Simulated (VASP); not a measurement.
# YHg2 (Fm-3m) in VASP: single point with PBE

Aim: the single point of YHg2 with PBE.

All numbers are computed with VASP 6.6.1; they aren't measurements. Logs are shortened: lines on timing, memory, paths and dates and some standing lists are left out, and cuts for length are marked.

## Step 1: The cell of the first run

Symmetry: Fm-3m, No. 225, cubic system. Conventional cell: a = 6.516 Å, b = 6.516 Å, c = 6.516 Å, α = 90.00°, β = 90.00°, γ = 90.00°. Y (site symmetry m-3m) has 8 Hg at 2.82 Å within 3.7 Å. Hg (site symmetry -43m) has 4 Y at 2.82 Å and 6 Hg at 3.26 Å within 3.7 Å.

## Step 2: Single point, PBE, non-collinear spin, zero start, spin-orbit coupling

Input file INCAR:

```
SYSTEM = YHg2
ALGO     = Normal         ! electronic algorithm
EDIFF    = 1E-6           ! SCF threshold, eV
ENCUT    = 500            ! plane-wave cutoff, eV
GGA      = PE             ! functional
GGA_COMPAT= .False.      
ISIF     = 2              ! what is computed and relaxed
ISMEAR   = -1             ! smearing method
LASPH    = .True.         ! aspherical terms in the spheres
LCHARG   = .False.        ! write CHGCAR
LMAXMIX  = 4              ! l up to which the mixer works
LORBIT   = 11             ! projections on sites
LORBMOM  = .True.       
LREAL    = .False.        ! projectors in reciprocal space
LSORBIT  = .True.         ! spin-orbit coupling
LWAVE    = .False.        ! write WAVECAR
MAGMOM   = 0 0 0 0 0 0 0 0 0 ! initial moments
NBANDS   = 48             ! bands
NELM     = 200            ! most SCF steps
PREC     = Accurate       ! precision mode
SIGMA    = 0.0102         ! smearing width, eV
```

Input file KPOINTS:

```
k-points
0
Gamma
  5 5 5
  0 0 0
```

Input file POSCAR:

```
YHg2
1.0
    0.0000000000      3.2580920000      3.2580920000
    3.2580920000      0.0000000000      3.2580920000
    3.2580920000      3.2580920000      0.0000000000
Y Hg
1 2
Direct
    0.0000000000      0.0000000000      0.0000000000
    0.2500000000      0.2500000000      0.2500000000
    0.7500000000      0.7500000000      0.7500000000
```

Potentials or basis: VASP PAW PBE potentials, release 64 (Y_sv, Hg).

Started as:

```console
$ cat potpaw_PBE.64/Y_sv/POTCAR potpaw_PBE.64/Hg/POTCAR > POTCAR
$ mpirun -np 1 vasp_ncl > vasp.out
```

OUTCAR:

```text
SYSTEM = YHg2
   EDIFF = 1E-6
   ENCUT = 500
   GGA = PE
   ISIF = 2
   ISMEAR = -1
   LASPH = .True.
   LORBIT = 11
   LREAL = .False.
   LSORBIT = .True.
   NELM = 200
   PREC = Accurate

 ion  position               nearest neighbor table
   1  0.000  0.000  0.000-   2 2.82   3 2.82   3 2.82   3 2.82   3 2.82   2 2.82   2 2.82   2 2.82

   2  0.250  0.250  0.250-   1 2.82   1 2.82   1 2.82   1 2.82   3 3.26   3 3.26   3 3.26   3 3.26
                             3 3.26   3 3.26
   3  0.750  0.750  0.750-   1 2.82   1 2.82   1 2.82   1 2.82   2 3.26   2 3.26   2 3.26   2 3.26
                             2 3.26   2 3.26

  LATTYP: Found a face centered cubic cell.
 ALAT       =     6.5161840000

  Lattice vectors:

 A1 = (   0.0000000000,   3.2580920000,   3.2580920000)
 A2 = (   3.2580920000,   0.0000000000,   3.2580920000)
 A3 = (   3.2580920000,   3.2580920000,   0.0000000000)

Analysis of symmetry for initial positions (statically):
=====================================================================
 Subroutine PRICEL returns:
 Original cell was already a primitive cell.

 Routine SETGRP: Setting up the symmetry group for a
 face centered cubic supercell.

 Subroutine GETGRP returns: Found 48 space group operations
 (whereof 48 operations were pure point group operations)
 out of a pool of 48 trial point group operations.

The static configuration has the point symmetry O_h .

Analysis of symmetry for dynamics (positions and initial velocities):
=====================================================================
 Subroutine PRICEL returns:
 Original cell was already a primitive cell.

 Routine SETGRP: Setting up the symmetry group for a
 face centered cubic supercell.

 Subroutine GETGRP returns: Found 48 space group operations
 (whereof 48 operations were pure point group operations)
 out of a pool of 48 trial point group operations.

The dynamic configuration has the point symmetry O_h .

Analysis of structural, dynamic, and magnetic symmetry:
=====================================================================
 Subroutine PRICEL returns:
 Original cell was already a primitive cell.

 Routine SETGRP: Setting up the symmetry group for a
 face centered cubic supercell.

 Subroutine GETGRP returns: Found 48 space group operations
 (whereof 48 operations were pure point group operations)
 out of a pool of 48 trial point group operations.

The overall configuration has the point symmetry O_h .

 Subroutine INISYM returns: Found 48 space group operations
 (whereof 48 operations are pure point group operations),
 and found     1 'primitive' translations

----------------------------------------------------------------------------------------

                                     Primitive cell

  volume of cell :      69.1704

  direct lattice vectors                    reciprocal lattice vectors
     0.000000000  3.258092000  3.258092000    -0.153464052  0.153464052  0.153464052
     3.258092000  0.000000000  3.258092000     0.153464052 -0.153464052  0.153464052
     3.258092000  3.258092000  0.000000000     0.153464052  0.153464052 -0.153464052

  length of vectors
     4.607637894  4.607637894  4.607637894     0.265807535  0.265807535  0.265807535

  position of ions in fractional coordinates (direct lattice)
     0.000000000  0.000000000  0.000000000
     0.250000000  0.250000000  0.250000000
     0.750000000  0.750000000  0.750000000

  ion indices of the primitive-cell ions
   primitive index   ion index
                 1           1
                 2           2
                 3           3

----------------------------------------------------------------------------------------

 KPOINTS: k-points
[... 97 lines left out ...]
  ---------------------------------------------------
  ext. energy  EPLUGINS =         0.00000000
  ---------------------------------------------------
  free energy    TOTEN  =        -7.13575980 eV

  energy without entropy =       -7.13317723  energy(sigma->0) =       -7.13446852

 E-fermi :   3.8475     XC(G=0): -10.8264

 val. band max:        3.8426857448   @ k =   0.4000   0.0000   0.0000
 cond. band min:       3.9069787990   @ k =  -0.4000   0.4000   0.0000
 fundamental gap:      0.0642930542
 Fermi energy:         3.8475204411

 k-point     1 :       0.0000    0.0000    0.0000
  band No.  band energies     occupation
      1     -38.6271      1.00000
      2     -38.6271      1.00000
      3     -19.7234      1.00000
      4     -19.7234      1.00000
      5     -18.3520      1.00000
      6     -18.3520      1.00000
[... 489 lines left out ...]
     46       8.3967      0.00000
     47      11.2779      0.00000
 [bands above 47 left out]

------------------------ aborting loop because EDIFF is reached ----------------------------------------

  FORCE on cell =-STRESS in cart. coord.  units (eV):
  Direction    XX          YY          ZZ          XY          YZ          ZX
  --------------------------------------------------------------------------------------
  -------------------------------------------------------------------------------------
  Total        8.2438858      8.2438858      8.2438858      0.0000000     -0.0000000      0.0000000
  in kB      190.9512584    190.9512584    190.9512584      0.0000000     -0.0000000      0.0000000
  external PRESSURE =     190.9512584 kB  Pullay stress =       0.0000000 kB

 VOLUME and BASIS-vectors are now :
 -----------------------------------------------------------------------------
  energy-cutoff  :      500.00
  volume of cell :       69.17
      direct lattice vectors                 reciprocal lattice vectors
     0.000000000  3.258092000  3.258092000    -0.153464052  0.153464052  0.153464052
     3.258092000  0.000000000  3.258092000     0.153464052 -0.153464052  0.153464052
     3.258092000  3.258092000  0.000000000     0.153464052  0.153464052 -0.153464052

 POSITION                                       TOTAL-FORCE (eV/Angst)
 -----------------------------------------------------------------------------------
      0.00000      0.00000      0.00000         0.000000     -0.000000     -0.000000
      1.62905      1.62905      1.62905        -0.000000      0.000000     -0.000000
      4.88714      4.88714      4.88714         0.000000      0.000000      0.000000
 -----------------------------------------------------------------------------------
    total drift:                                0.000000      0.000000      0.000000

  FREE ENERGIE OF THE ION-ELECTRON SYSTEM (eV)
  ---------------------------------------------------
  free  energy   TOTEN  =        -7.1357598019 eV

  energy  without entropy=       -7.1331772336  energy(sigma->0) =       -7.13446852

 orbital moment (x)

 # of ion     p       d       f       tot
 ------------------------------------------------
  1         0.000  -0.000   0.000   0.000
  2        -0.000  -0.000   0.000  -0.000
  3         0.000  -0.000   0.000  -0.000
 ------------------------------------------------
            0.000  -0.000   0.000  -0.000

 orbital moment (y)

 # of ion     p       d       f       tot
 ------------------------------------------------
  1         0.000   0.000  -0.000   0.000
  2         0.000   0.000   0.000   0.000
  3         0.000   0.000   0.000   0.000
 ------------------------------------------------
            0.000   0.000  -0.000   0.000

 orbital moment (z)

 # of ion     p       d       f       tot
 ------------------------------------------------
  1         0.000   0.000   0.000   0.000
  2         0.000  -0.000   0.000  -0.000
  3         0.000  -0.000   0.000  -0.000
 ------------------------------------------------
            0.000  -0.000   0.000  -0.000

 Spin-Orbit-Coupling matrix elements

 Ion:    1  E_soc:     -0.0852081
 l=   1
     0.0000000    -0.0147943    -0.0147943
    -0.0147943     0.0000000    -0.0147943
    -0.0147943    -0.0147943     0.0000000
 l=   2
     0.0000000     0.0001086     0.0000000     0.0001086     0.0004845
     0.0001086     0.0000000     0.0003634     0.0001086     0.0001211
     0.0000000     0.0003634     0.0000000     0.0003634     0.0000000
     0.0001086     0.0001086     0.0003634     0.0000000     0.0001211
     0.0004845     0.0001211     0.0000000     0.0001211     0.0000000
 l=   3
     0.0000000    -0.0000000     0.0000000     0.0000000     0.0000000     0.0000000    -0.0000002
    -0.0000000     0.0000000    -0.0000000     0.0000000    -0.0000000    -0.0000000    -0.0000000
     0.0000000    -0.0000000     0.0000000    -0.0000001     0.0000000    -0.0000001     0.0000000
     0.0000000     0.0000000    -0.0000001     0.0000000    -0.0000001     0.0000000     0.0000000
[... 29 lines left out ...]
 l=   2
     0.0000000    -0.0143685     0.0000000    -0.0143685    -0.0572123
    -0.0143685     0.0000000    -0.0429092    -0.0143685    -0.0143031
     0.0000000    -0.0429092     0.0000000    -0.0429092     0.0000000
    -0.0143685    -0.0143685    -0.0429092     0.0000000    -0.0143031
    -0.0572123    -0.0143031     0.0000000    -0.0143031     0.0000000
 l=   3
     0.0000000     0.0000000     0.0000000     0.0000000     0.0000000     0.0000000     0.0000000
     0.0000000     0.0000000     0.0000000     0.0000000     0.0000000     0.0000000     0.0000000
     0.0000000     0.0000000     0.0000000     0.0000000     0.0000000     0.0000000     0.0000000
     0.0000000     0.0000000     0.0000000     0.0000000     0.0000000     0.0000000     0.0000000
     0.0000000     0.0000000     0.0000000     0.0000000     0.0000000     0.0000000     0.0000000
     0.0000000     0.0000000     0.0000000     0.0000000     0.0000000     0.0000000     0.0000000
     0.0000000     0.0000000     0.0000000     0.0000000     0.0000000     0.0000000     0.0000000

 total charge

# of ion       s       p       d       f       tot
--------------------------------------------------
    1        2.226   6.455   1.272   0.060  10.014
    2        0.979   0.478   9.251   0.000  10.708
    3        0.979   0.478   9.251   0.000  10.708
--------------------------------------------------
tot          4.185   7.411  19.775   0.060  31.430

 magnetization (x)

# of ion       s       p       d       f       tot
--------------------------------------------------
    1        0.000  -0.000  -0.000  -0.000  -0.000
    2       -0.000  -0.000   0.000   0.000  -0.000
    3       -0.000   0.000  -0.000   0.000   0.000
--------------------------------------------------
tot         -0.000  -0.000  -0.000  -0.000  -0.000

 magnetization (y)

# of ion       s       p       d       f       tot
--------------------------------------------------
    1       -0.000  -0.000  -0.000   0.000  -0.000
    2        0.000   0.000  -0.000   0.000   0.000
    3        0.000   0.000   0.000   0.000   0.000
--------------------------------------------------
tot         -0.000   0.000  -0.000   0.000   0.000

 magnetization (z)

# of ion       s       p       d       f       tot
--------------------------------------------------
    1        0.000  -0.000   0.000   0.000  -0.000
    2        0.000   0.000  -0.000   0.000  -0.000
    3        0.000  -0.000  -0.000   0.000  -0.000
--------------------------------------------------
tot          0.000  -0.000  -0.000   0.000  -0.000
```

It took 94 s on 1 thread of Intel Xeon (Emerald Rapids), shared host; peak memory 0.42 GiB.

Results:

| Quantity | Value |
| --- | --- |
| Free energy | -7.1358 eV |
| Pressure | 19.1 GPa |
| Net moment | 0.00 μB per cell |
| Valence electrons inside the program's atomic spheres | Y 10.01; Hg 10.71 |

Moments on the atoms (μB; x, y, z):
```
Y   0.00 0.00 0.00
Hg  0.00 0.00 0.00
Hg  0.00 0.00 0.00
```

Caveat: the cell stands under pressure.
